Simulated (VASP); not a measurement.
Input:

```
CELL_PARAMETERS angstrom
      4.40140     0.00000     0.00000
      0.00000     2.74739     0.00000
      0.00000     0.00000    24.55767
ATOMIC_POSITIONS crystal
  Tc 0.25000 0.50000 0.37082
  Tc 0.75000 0.00000 0.33852
  Tc 0.25000 0.00000 0.46770
  Tc 0.75000 0.50000 0.43541
  Tc 0.25000 0.50000 0.56459
  Tc 0.75000 0.00000 0.53230
  Tc 0.25000 0.00000 0.66148
  Tc 0.75000 0.50000 0.62918
```

Level of theory: PBE GGA, VASP's PBE PAW potentials (set 64) (plane waves; VASP 6.6.1). Numerical set-up: PREC = Normal, EDIFF = 1E-5, 400 eV cut-off, 6×10×1 Γ-centred mesh, first-order Methfessel-Paxton smearing of 0.10 eV, potentials Tc_pv.

**Question.** The ions are relaxed. What does this cell relax into?

**Answer.** 
```
CELL_PARAMETERS angstrom
      4.40140     0.00000     0.00000
      0.00000     2.74739     0.00000
      0.00000     0.00000    24.55767
ATOMIC_POSITIONS crystal
  Tc 0.25000 0.50000 0.37181
  Tc 0.75000 0.00000 0.34319
  Tc 0.25000 0.00000 0.46632
  Tc 0.75000 0.50000 0.43506
  Tc 0.25000 0.50000 0.56494
  Tc 0.75000 0.00000 0.53368
  Tc 0.25000 0.00000 0.65681
  Tc 0.75000 0.50000 0.62819
```

**Question.** How much energy does the relaxation gain?

**Answer.** The energy (σ→0) changes by -16.8 meV/atom, in 8 ionic steps.

The cell is a thin slab with vacuum, built from Tc (hcp): (100) face.
